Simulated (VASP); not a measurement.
A periodic (001) film of InAs (zinc blende) under biaxial in-plane strain, normal axis and ions relaxed with PBEsol. Gaps from mBJ in VASP (PAW), over mesh and path in the film cell's folded zone.

Unless said otherwise, spin-orbit coupling is left out, though it shifts the bands of the heavy elements here.

| strain (%) | gap (eV) |
|---|---|
| -1 | 0.622 |
| +0 | 0.559 |
| +1 | 0.443 |

Question: Take the slope on the side of tension and predict the gap at +2 %.

Answer: The slope is -0.116 eV per cent, which gives 0.559 + (-0.116)(+2) = 0.33 eV. The run gave 0.33 eV, +0.00 eV from the line.

Runs of the series that failed, ran out of time, didn't relax or are held back are left out.

The compound is InAs in the zinc blende structure.
